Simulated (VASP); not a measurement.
CrTe2:

```
Cr Te
1.0
     3.81000    0.00000    0.00000
    -1.90500    3.29956    0.00000
     0.00000    0.00000    6.13000
Cr Te
1 2
Direct
  0.00000 0.00000 0.00000
  0.33333 0.66667 0.25300
  0.66667 0.33333 0.74700
```

The cell was built by a generator and isn't the measured one.

Base run:

| Quantity | Value |
| --- | --- |
| Program | VASP 6.6.1 |
| Functional | PBE |
| Potentials or basis | VASP PAW PBE potentials, release 64 (Cr_pv, Te) |
| Cutoff | 520 eV |
| k mesh | 12 × 12 × 8 |
| Occupations | fermi-dirac, width 0.05 eV |
| Spin | collinear spin, ferromagnetic start |
| Starting moments | [3.0, 0.0, 0.0] μB |
| Hubbard terms | Cr d U = 2 eV |

Its results: pressure 2.9 GPa; net moment 2.66 μB per cell; site moments Cr +3.10; Te -0.21 μB; largest force 0.234 eV/Å.

Q: The run is repeated on the same cell with these changes: hubbard terms from Cr d U = 2 eV to none. What comes out?

A: Pressure 0.7 GPa; net moment 2.45 μB per cell; site moments Cr +2.74; Te -0.17 μB; largest force 0.006 eV/Å.

Caveats: this functional lacks dispersion, which binds the layers, so the pressure and a relaxed spacing across them are unreliable; a cell with one magnetic atom can't hold antiferromagnetic order, which such compounds often take; the U is typed as a test and isn't derived for this compound (some runs).

Wall times with 3 atoms in the input: PBE band structure, 5.1 min; PBE+U band structure, 5.2 min. They ran on one MPI rank of Intel Xeon 6975P-C (Granite Rapids). Launch command: `mpirun -np 1 vasp_std > vasp.out`. This isn't a like-for-like benchmark. The hosts were shared with other jobs.
